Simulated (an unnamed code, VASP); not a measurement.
# Sc2NO2: VASP beside the unnamed code

One calculation is typed for both programs; each brings its own data sets. How far apart do they land? Of the first pair: The structure shown is the end of the unnamed-code relaxation below.

Calculated with the unnamed code; plane waves, with VASP 6.6.1 beside it; PBEsol.

## 1. The starting structure

The cell holds 5 atoms: 1 N, 2 Sc and 2 O. Cell: a = 3.214 Å, b = 3.214 Å, c = 32.600 Å, α = 90.0°, β = 90.0°, γ = 120.0°. Vacuum lies along c.

## 2. The unnamed code: relaxation, PBEsol

The unnamed code runs on its default PAW (the set named soft_2) files.

This run makes the geometry at which the two programs are then compared.

File input.yaml:

```yaml
crystal:
  lattice:
    - [3.2127247191, 0.0, 0.0]
    - [-1.6063623595, 2.7823012221, 0.0]
    - [0.0, 0.0, 32.6]
  atoms:
    - { symbol: "N", position: [0.0, 0.0, 0.3067484663] }
    - { symbol: Sc, position: [0.3333333333, 0.6666666667, 0.349678962] }
    - { symbol: Sc, position: [0.6666666667, 0.3333333333, 0.2638179706] }
    - { symbol: O, position: [0.6666666667, 0.3333333333, 0.3736186625] }
    - { symbol: O, position: [0.3333333333, 0.6666666667, 0.2398782701] }
  periodic: [true, true, false]
kpoints:
  mp_grid: { grid: [12, 12, 1] }
hamiltonian:
  xc: pbesol
scf:
  occupations: { method: gaussian, width: 0.1 }
output:
  forces: true
  stress: true
  eigenvalues: true
  write_density: true
  write_potential: true
  elf: true
  volumetric_format: npy
relax:
  adjacent_minimum: "off"
  f_tol: 0.005
  max_steps: 80
  cell: { stress_2d_tol: 0.02 }
```

Started as:

```bash
$ dft run input.yaml --threads 8 --pin off --max-ram 14336MiB --backend cpu --events-out ev --progress --plain --runs-dir out
```

Numbers of over 12 decimals in the logs are rounded to 6 here.

What it wrote:

```text
Engine: dft, aarch64-unknown-linux-gnu
Pseudopotentials: kind: paw
Pseudopotential: N, paw, valence charge 5, recommended cutoff 420 eV (normal), N.paw
Pseudopotential: Sc, paw, valence charge 11, recommended cutoff 420 eV (normal), Sc.paw
Pseudopotential: O, paw, valence charge 6, recommended cutoff 420 eV (normal), O.paw
Functional definition: PBEsol
  exchange = pbesol_x
  correlation = pbesol_c
Crystal: 5 atoms, lattice volume = 291.404 Å³
Basis set: ecut = 420 eV, 5785 PW (Γ), exchange–correlation on 48×48×450 points (8 copies of the dense FFT grid, shifted against one another)
Bands: 25, of which v1, the nominal top of the filled ones, is band 20 counted from 1 (19 counted from 0)
Symmetry: 12 space group operations
Space group: P-3m1 (ITA 164), of the structure as read, at distance tolerance 6.6e-5 Å
k-points: 19 of 144
Non-local potential: N, projectors of the file, l = 0: 2, l = 1: 2, l = 2: 1
Non-local potential: Sc, projectors of the file, l = 0: 3, l = 1: 2, l = 2: 3, l = 3: 1
Non-local potential: O, projectors of the file, l = 0: 2, l = 1: 2, l = 2: 1
PAW form: soft (Blöchl's): semilocal exchange-correlation on the pseudo side does not see the compensation charge
PAW frozen core: N, regenerated for the run's functional, and the local potential with it (the file was generated under x = pbe(κ = 0.804, μ = 0.219515), c = pbe(β = 0.066725))
PAW frozen core: Sc, regenerated for the run's functional, and the local potential with it (the file was generated under x = pbe(κ = 0.804, μ = 0.219515), c = pbe(β = 0.066725))
PAW frozen core: O, regenerated for the run's functional, and the local potential with it (the file was generated under x = pbe(κ = 0.804, μ = 0.219515), c = pbe(β = 0.066725))
PAW one-centre angular grid: N, 110 points (default); XC on 64 Gauss nodes
PAW one-centre angular grid: Sc, 590 points (default); XC on 64 Gauss nodes
PAW one-centre angular grid: O, 110 points (default); XC on 64 Gauss nodes
Initial density: superposition of atomic densities (neutral atoms: chi_scale 0, normalization atom), corrected by the library's trained network
Initial wavefunctions: pseudopotential atomic-orbital guess
Functional: x = pbesol(κ = 0.804, μ = 0.123457), c = pbesol(β = 0.046)
SCF iter   1: F=—  HF=-5730.029526 eV  |F-HF|=—  |Δ(HF+E_count)|=         —  Δρ=8.23e-3  dr2=1.82e-1  ethr=1.77e-3  ⟨swp⟩=9.0  Hψ=2990  notcnv=0
preconditioner: auto → LDOS  [metal: Δε(μ)=0.081 eV  Ē_g=16.950 eV  σ=0.100 eV  W_gap=0.40  n_scr=20 (ndim 8)  ℏωp=12.9 eV  f_vac=0.774  D(μ)=1.93/eV (n_scr^D=10)  β→1.0]
SCF iter   2: F=—  HF=-5730.004357 eV  |F-HF|=—  |Δ(HF+E_count)|=   2.52e-2  Δρ=5.71e-3  dr2=8.95e-2  ethr=4.67e-4  ⟨swp⟩=3.0  Hψ=1100  notcnv=0  defer=20
SCF iter   3: F=—  HF=-5729.989955 eV  |F-HF|=—  |Δ(HF+E_count)|=   1.44e-2  Δρ=7.64e-4  dr2=1.66e-3  ethr=2.29e-4  ⟨swp⟩=2.5  Hψ=807  notcnv=0  defer=20
SCF iter   4: F=—  HF=-5729.990413 eV  |F-HF|=—  |Δ(HF+E_count)|=   4.58e-4  Δρ=3.58e-4  dr2=3.00e-4  ethr=4.27e-6  ⟨swp⟩=3.3  Hψ=997  notcnv=0  defer=20
SCF iter   5: F=—  HF=-5729.990436 eV  |F-HF|=—  |Δ(HF+E_count)|=   2.26e-5  Δρ=1.84e-4  dr2=1.84e-4  ethr=7.70e-7  ⟨swp⟩=2.8  Hψ=906  notcnv=0  defer=20
SCF iter   6: F=—  HF=-5729.990433 eV  |F-HF|=—  |Δ(HF+E_count)|=   3.03e-6  Δρ=1.04e-4  dr2=5.00e-5  ethr=4.71e-7  ⟨swp⟩=2.8  Hψ=911  notcnv=0  defer=20
SCF iter   7: F=—  HF=-5729.990300 eV  |F-HF|=—  |Δ(HF+E_count)|=   1.33e-4  Δρ=2.93e-5  dr2=6.29e-6  ethr=1.28e-7  ⟨swp⟩=3.1  Hψ=736  notcnv=0  defer=17
SCF iter   8: F=—  HF=-5729.990302 eV  |F-HF|=—  |Δ(HF+E_count)|=   2.06e-6  Δρ=7.31e-6  dr2=1.04e-7  ethr=1.61e-8  ⟨swp⟩=3.3  Hψ=746  notcnv=0  defer=17
SCF iter   9: F=-5729.990302 eV  HF=-5729.990302 eV  |F-HF|=6.50e-8  |Δ(HF+E_count)|=   1.39e-7  Δρ=1.83e-6  dr2=4.77e-9  ethr=2.56e-10  ⟨swp⟩=23.1  Hψ=4979  notcnv=0
SCF 1 converged in 9 iterations: F = -5729.990302 eV  dr2 = 4.77e-9
  greatest PAW one-centre occupation: 0.998 electrons in one spin orbital (limit 2), on the Sc atom at site 2 (counted from 0), in its partial waves of l = 0
relax step   1: F+E_penalty+E_count = -5729.99030181 eV  Δ(F+E_penalty+E_count) = +0.000e0 eV  max|allowed force component| = 4.803e-2 eV/Å  Δτ_max = 0.0000 Å  P = +0.045 N/m  Ω = 291.404 Å³  fix = [c, alpha, beta]  reactions: c +0.000 N/m  (9 SCF iters, dr2 threshold 1.00e-7 eV, accepted)
[...]
relax step   3: F+E_penalty+E_count = -5729.99038817 eV  Δ(F+E_penalty+E_count) = -1.317e-4 eV  max|allowed force component| = 4.774e-3 eV/Å  Δτ_max = 0.0030 Å  P = +0.006 N/m  Ω = 291.584 Å³  energy of the carried Pulay correction = -1.330e-4 eV  fix = [c, alpha, beta]  reactions: c +0.000 N/m  (6 SCF iters, dr2 threshold 2.31e-8 eV, accepted)
[...]
relax step   4: F+E_penalty+E_count = -5729.99052393 eV  Δ(F+E_penalty+E_count) = -1.358e-4 eV  max|allowed force component| = 4.839e-3 eV/Å  Δτ_max = 0.0000 Å  P = +0.009 N/m  Ω = 291.584 Å³  fix = [c, alpha, beta]  reactions: c +0.000 N/m  stress off target by 9.38e-3 N/m on what of the cell is left free  SCF on the basis re-selected at this cell (its energy is not comparable with the rows above)  (7 SCF iters)
basis re-selected at this cell: Δ(F+E_penalty+E_count) = -1.358e-4 eV, ΔP = +0.003 N/m vs the last step (what re-selecting the basis moved, of the pressure what is left beyond the Pulay correction that the steps carried, after the strain that the cell walked since its last selection, with what the two solves' SCF thresholds leave and, on support functions, any second-order correction that the steps lacked; it is no m [...]
WARN: The output density's exchange-correlation potential varies sharply where the density is thin. Do not read a vacuum level from v_tot or v_xc, or from such a field of the output density. On a cell that repeats whose density bears no net charge and no dipole along the vacuum's axis use v_es (v_loc + v_h of the components); under efield.dipole_correction with no amplitude use v_es + v_field, which holds any externa [...]
SCF converged after 7 iterations
Free energy (F): -5729.990524 eV
Harris-Foulkes:  -5729.990524 eV  (|F-HF|=1.89e-10)
Internal energy: -5729.978369 eV  (E = F + TS)
E sigma→0 (E₀):  -5729.984446 eV
Entropy (-TS):   -0.012155 eV (-2.431 meV/atom)
Fermi energy:    -7.334912 eV
--- Per-component energies (eV) ---
  E_band       = -896.818700
  E_kinetic    = 1005.035798
  E_local      = -98326.469961  (includes V_loc(G=0)·N_el)
  E_nonlocal   = 303.389993
  E_hartree    = 48481.560738
  E_xc         = -414.788240
  E_vxc        = -523.867115  (∫ρ·V_xc dr)
  E_paw        = -2288.304147  (= ΣΔE_a)
  E_vpaw       = -318.033789  (= ΣTr[D̂ρ^β])
  E_aug_tail   = 0.004977  (compensation charges beyond the density's cutoff)
  E_ewald      = 45509.235749
  E_core_change = 0.356725  (= ΣΔE_core)
  E_smearing   = -0.012155  (= −TS)
  E_closure    = -0.000000  (closes the sum)
  Σ components = -5729.990524   (vs F -5729.990524, Δ=0.00e0)
--- Forces (eV/Å), atoms counted from 1 ---
  atom   1  N     -0.00000000    -0.00000000     0.00000000
  atom   2  Sc    -0.00000000     0.00000000    -0.00483920
  atom   3  Sc     0.00000000    -0.00000000     0.00483920
  atom   4  O      0.00000000    -0.00000000     0.00448978
  atom   5  O     -0.00000000     0.00000000    -0.00448978
  max |Σ_I F_I| component: 5.55e-17 eV/Å
--- 2D stress c σ (N/m, compression-positive) ---
        0.009379       0.000000       0.000000
        0.000000       0.009379      -0.000000
        0.000000      -0.000000       0.000000
  P = ½ c Tr σ = 0.0094 N/m
--- Band table (eV; the first three rows and the last of 19) ---
  k-point 0: bands = [... 16 lower, -9.2927, -7.3777, -6.7029, -6.7029, -2.6924, -2.6924, -2.5177, -1.8251, ... 1 higher]
  k-point 1: bands = [... 16 lower, -9.2159, -7.2622, -7.0323, -6.8284, -2.7396, -2.5312, -2.5216, -1.8364, ... 1 higher]
  k-point 2: bands = [... 16 lower, -9.0716, -7.7475, -7.1211, -7.0935, -2.9737, -2.3035, -2.1753, -1.7993, ... 1 higher]
  k-point 18: bands = [... 16 lower, -8.9509, -8.7474, -7.8840, -7.8840, -2.7491, -2.0732, -2.0732, -1.7841, ... 1 higher]
--- Relaxed structure (3 steps of the walk, 3 accepted, 1 SCFs on fresh bases) ---
  F+E_penalty+E_count = -5729.99052393 eV   max|allowed force component| = 4.839e-3 eV/Å   (the final SCF, on the basis selected at the relaxed cell)
  cell:  # Å, volume = 291.5841 Å³
    - [3.213718, -2.887638712587745e-11, 0]
    - [-1.606859, 2.783161, 0]
    - [0, 0, 32.6]
  atoms:
    - { symbol: N, position: [0, 0, 0.306748] }
    - { symbol: Sc, position: [0.333333, 0.666667, 0.349528] }
    - { symbol: Sc, position: [0.666667, 0.333333, 0.263969] }
    - { symbol: O, position: [0.666667, 0.333333, 0.373493] }
    - { symbol: O, position: [0.333333, 0.666667, 0.240004] }
```

Elapsed: 6.4 s, on 8 threads of Arm Neoverse V2, shared host; peak memory 0.89 GiB.

The column dr2 measures how far the density is from self-consistency, as an energy; F and HF (Harris–Foulkes) agree once it is small.

## 3. VASP: single point, PBEsol, relaxed cell, pair 1

The same cell, functional, mesh and smearing now go to VASP, with its own data sets.

Lines of VASP's logs that name or quote its potential files are left out.

File INCAR:

```
SYSTEM = Sc2NO2
PREC = Accurate
ENCUT = 520
EDIFF = 1E-06
NELM = 120
ISMEAR = 0
SIGMA = 0.1
LREAL = .FALSE.
ALGO = Normal
GGA = PS
NBANDS = 25
LASPH = .TRUE.
LORBIT = 11
LWAVE = .FALSE.
LCHARG = .FALSE.
ISIF = 2
LDIPOL = .TRUE.
IDIPOL = 3
DIPOL = 0.5 0.5 0.307
LVHAR = .TRUE.
GGA_COMPAT = .FALSE.
NELMDL = -8
KPAR = 2
```

File POSCAR:

```
Sc2NO2
1.0
    3.2137180209      0.0000000000      0.0000000000
   -1.6068590104      2.7831614468      0.0000000000
    0.0000000000      0.0000000000     32.6000000000
N Sc O
1 2 2
Direct
    0.0000000000      0.0000000000      0.3067484663
    0.3333333333      0.6666666667      0.3495283728
    0.6666666667      0.3333333333      0.2639685598
    0.6666666667      0.3333333333      0.3734933711
    0.3333333333      0.6666666667      0.2400035615
```

File KPOINTS:

```
Automatic mesh
0
Gamma
12 12 1
0 0 0
```

The projector-augmented-wave data sets are N, Sc_sv and O (PBE family, release 64).

Started as:

```bash
$ mpirun -np 2 vasp_std
```

What it wrote:

```text
[banner, memory and clock lines left out]
running    2 mpi-ranks, on    1 nodes
 distrk:  each k-point on    1 cores,    2 groups
 distr:  one band on    1 cores,    1 groups

 POSCAR found type information on POSCAR N ScO
 POSCAR found :  3 types and       5 ions
|                                                                             |
|               ----> ADVICE to this user running VASP <----                  |
|                                                                             |
|     You enforced a specific xc type in the INCAR file but a different       |
|     [... a line on the potential file left out ...]
|     I HOPE YOU KNOW WHAT YOU ARE DOING!                                     |
|                                                                             |

 LDA part: xc-table for (Slater+PW92), standard interpolation
 POSCAR, INCAR and KPOINTS ok, starting setup
 FFT: planning ... GRIDC
 FFT: planning ... GRID_SOFT
 FFT: planning ... GRID
 WAVECAR not read
 entering main loop
       N       E                     dE             d eps       ncg     rms          rms(c)
DAV:   1     0.648444263243E+03    0.64844E+03   -0.17084E+04  1126   0.124E+03
DAV:   2     0.807384784198E+02   -0.56771E+03   -0.55873E+03  1318   0.490E+02
DAV:   3    -0.437769200121E+02   -0.12452E+03   -0.12037E+03  1628   0.209E+02
DAV:   4    -0.525989845426E+02   -0.88221E+01   -0.87018E+01  1394   0.564E+01
DAV:   5    -0.528879605565E+02   -0.28898E+00   -0.28578E+00  1580   0.117E+01
DAV:   6    -0.528905506517E+02   -0.25901E-02   -0.25895E-02  1508   0.131E+00
DAV:   7    -0.528906117847E+02   -0.61133E-04   -0.61128E-04  1572   0.210E-01
DAV:   8    -0.528906131196E+02   -0.13349E-05   -0.13341E-05  1476   0.306E-02    0.231E+01
DAV:   9    -0.449972418860E+02    0.78934E+01   -0.52568E+01  1612   0.646E+01    0.108E+01
DAV:  10    -0.445663850777E+02    0.43086E+00   -0.45903E+00  1612   0.191E+01    0.649E+00
DAV:  11    -0.444583620574E+02    0.10802E+00   -0.16715E+00  1668   0.126E+01    0.209E+00
DAV:  12    -0.443562281693E+02    0.10213E+00   -0.41471E-01  1635   0.524E+00    0.417E-01
DAV:  13    -0.443543501491E+02    0.18780E-02   -0.55410E-02  1443   0.198E+00    0.336E-01
DAV:  14    -0.443505134145E+02    0.38367E-02   -0.58399E-03  1404   0.539E-01    0.938E-02
[...]
DAV:  21    -0.443512495623E+02   -0.10533E-03   -0.83065E-06  1164   0.251E-02    0.228E-03
DAV:  22    -0.443513102679E+02   -0.60706E-04   -0.28553E-06   962   0.101E-02    0.128E-03
DAV:  23    -0.443513632137E+02   -0.52946E-04   -0.33019E-06   994   0.789E-03    0.152E-03
DAV:  24    -0.443513721862E+02   -0.89724E-05   -0.33032E-07   937   0.470E-03    0.455E-04
DAV:  25    -0.443513801603E+02   -0.79742E-05   -0.36766E-07   825   0.458E-03    0.605E-04
DAV:  26    -0.443513812207E+02   -0.10604E-05   -0.83245E-08   713   0.306E-03    0.275E-04
DAV:  27    -0.443513831328E+02   -0.19121E-05   -0.88734E-08   793   0.172E-03    0.241E-04
DAV:  28    -0.443513839829E+02   -0.85007E-06   -0.33946E-08   702   0.208E-03
   1 F= -.44351384E+02 E0= -.44345417E+02  d E =-.119345E-01
```

Parts of OUTCAR (step 3):

```text
ion  position               nearest neighbor table
   1  0.000  0.000  0.307-   2 2.32   3 2.32   3 2.32   2 2.32   3 2.32   2 2.32
   2  0.333  0.667  0.350-   4 2.01   4 2.01   4 2.01   1 2.32   1 2.32   1 2.32   3 3.35   3 3.35
                             3 3.35
   3  0.667  0.333  0.264-   5 2.01   5 2.01   5 2.01   1 2.32   1 2.32   1 2.32   2 3.35   2 3.35
                             2 3.35
   4  0.667  0.333  0.373-   2 2.01   2 2.01   2 2.01
   5  0.333  0.667  0.240-   3 2.01   3 2.01   3 2.01

  LATTYP: Found a hexagonal cell.
 ALAT       =     3.2137180209
 C/A-ratio  =    10.1440138145

 Subroutine GETGRP returns: Found 12 space group operations
 (whereof  6 operations were pure point group operations)

The static configuration has the point symmetry C_3v.
 The point group associated with its full space group is D_3d.

 Found     19 irreducible k-points:

   k-points           NKPTS =     19   k-points in BZ     NKDIM =     19   number of bands    NBANDS=     25

   dimension x,y,z NGX =    24 NGY =   24 NGZ =  250
   dimension x,y,z NGXF=    48 NGYF=   48 NGZF=  500

   ENCUT  =  520.0 eV  38.22 Ry    6.18 a.u.   5.98  5.98 60.61*2*pi/ulx,y,z

   NELECT =      39.0000    total number of electrons

 k-points in reciprocal lattice and weights: Automatic mesh
   0.00000000  0.00000000  0.00000000       0.007
   0.08333333  0.00000000  0.00000000       0.042
   0.16666667  0.00000000  0.00000000       0.042
   0.25000000  0.00000000  0.00000000       0.042
   0.33333333  0.00000000  0.00000000       0.042
   0.41666667  0.00000000  0.00000000       0.042
   0.50000000  0.00000000  0.00000000       0.021
   0.08333333  0.08333333  0.00000000       0.042
   0.16666667  0.08333333  0.00000000       0.083
[...]
0.33333333  0.25000000  0.00000000       0.083
   0.33333333  0.33333333  0.00000000       0.014

 dipolmoment           0.000000      0.000000      0.000003 electrons x Angstroem

 average (electrostatic) potential at core
       1 -72.0690       2 -53.5052       3 -53.5052       4 -78.6296       5 -78.6296

 E-fermi :  -5.3093

 k-point     1 :       0.0000    0.0000    0.0000
  band No.  band energies     occupation
    ...
     14      -7.9845      2.00000
     15      -7.5813      2.00000
     16      -7.5813      2.00000
     17      -7.2734      2.00000
     18      -5.3517      1.45071
     19      -4.6734      0.00000
     20      -4.6734      0.00000
     21      -0.6879      0.00000
     22      -0.6879      0.00000
     23      -0.5040      0.00000
    ...

 k-point     2 :       0.0833    0.0000    0.0000
  band No.  band energies     occupation
    ...
     13      -7.9909      2.00000
     14      -7.9237      2.00000
     15      -7.6398      2.00000
     16      -7.5379      2.00000
     17      -7.1963      2.00000
     18      -5.2351      0.29397
     19      -5.0053      0.00002
     20      -4.8003      0.00000
     21      -0.7308      0.00000
     22      -0.5253      0.00000
    ...

 k-point     3 :       0.1667    0.0000    0.0000
  band No.  band energies     occupation
    ...
     14      -7.7582      2.00000
     15      -7.6720      2.00000
     16      -7.4222      2.00000
     17      -7.0503      2.00000
     18      -5.7260      2.00000
     19      -5.0960      0.00255
     20      -5.0649      0.00055
     21      -0.9647      0.00000
     22      -0.2958      0.00000
     23      -0.1669      0.00000
    ...

  Total        0.4522400      0.4522400      0.1834602      0.0000000      0.0000000      0.0000000
  in kB        2.4849392      2.4849392      1.0080652      0.0000000      0.0000000      0.0000000
  external PRESSURE =       1.9926479 kB  Pullay stress =       0.0000000 kB

  energy-cutoff  :      520.00
  volume of cell :      291.58
      direct lattice vectors                 reciprocal lattice vectors
     3.213718021  0.000000000  0.000000000     0.311166068  0.179651813  0.000000000
    -1.606859010  2.783161447  0.000000000     0.000000000  0.359303626  0.000000000
     0.000000000  0.000000000 32.600000000     0.000000000  0.000000000  0.030674847

 POSITION                                       TOTAL-FORCE (eV/Angst)
 -----------------------------------------------------------------------------------
      0.00000      0.00000     10.00000        -0.000000      0.000000      0.000000
     -0.00000      1.85544     11.39462        -0.000000      0.000000     -0.045612
      1.60686      0.92772      8.60538         0.000000     -0.000000      0.045612
      1.60686      0.92772     12.17588        -0.000000      0.000000      0.089296
     -0.00000      1.85544      7.82412         0.000000      0.000000     -0.089296
 -----------------------------------------------------------------------------------
    total drift:                               -0.000000     -0.000000      0.000041

  FREE ENERGIE OF THE ION-ELECTRON SYSTEM (eV)
  ---------------------------------------------------
  free  energy   TOTEN  =       -44.3513839829 eV

  energy  without entropy=      -44.3394494950  energy(sigma->0) =      -44.34541674

 vacuum level on the upper side and lower side of the slab         2.023         2.023

 total charge
# of ion       s       p       d       tot
------------------------------------------
    1        1.261   2.339   0.000   3.601
    2        2.222   6.273   1.178   9.673
    3        2.222   6.273   1.178   9.673
    4        1.571   3.446   0.000   5.017
    5        1.571   3.446   0.000   5.017
--------------------------------------------------
tot          8.848  21.777   2.356  32.981

[... 3 further parts left out ...]
```

The run ends at a pressure of 0.20 GPa, with forces up to 0.089 eV/Å.

## 4. Side by side

Known differences besides the potentials themselves: the unnamed code cuts the interaction across the vacuum, VASP repeats the sheet with a dipole correction (LDIPOL); the cutoff is 420 eV in the unnamed code and 520 eV in VASP; the unnamed code makes its cores anew for this functional, VASP keeps those of its PBE data sets. Total energies have different zeros and are not compared.

Forces (eV/Å; atoms numbered as in POSCAR):

```
atom       unnamed x, y, z          VASP x, y, z
  N1   0.000, 0.000, 0.000   0.000, 0.000, 0.000
 Sc2  0.000, 0.000, -0.005  0.000, 0.000, -0.046
 Sc3   0.000, 0.000, 0.005   0.000, 0.000, 0.046
  O4   0.000, 0.000, 0.004   0.000, 0.000, 0.089
  O5  0.000, 0.000, -0.004  0.000, 0.000, -0.089
```

The forces differ by 34 meV/Å r.m.s., where the r.m.s. force is 0.002 eV/Å in the unnamed code and 0.037 eV/Å in VASP: the atoms lie near their places of rest in the unnamed code, so a percentage would say little (all taken over all components). Where the cell holds vacuum, a pressure given here is an average over it and none of the material.

(Part 1 of 2 ends here.)

[Lines on the potential files, build, host, timing and source positions are cut from VASP's logs without a mark.]

[Logs are printed without paths, hosts, clocks, repeated set-up lines and the standing remarks that a program may print on its own settings, such as how far it seeks lower states.]

[Hosts, paths, dates, database ids (printed as entryN), source tags and the programs' standing remarks are cut or masked in the printed files.]

[VASP runs that did not converge can be left out without a line of their own.]
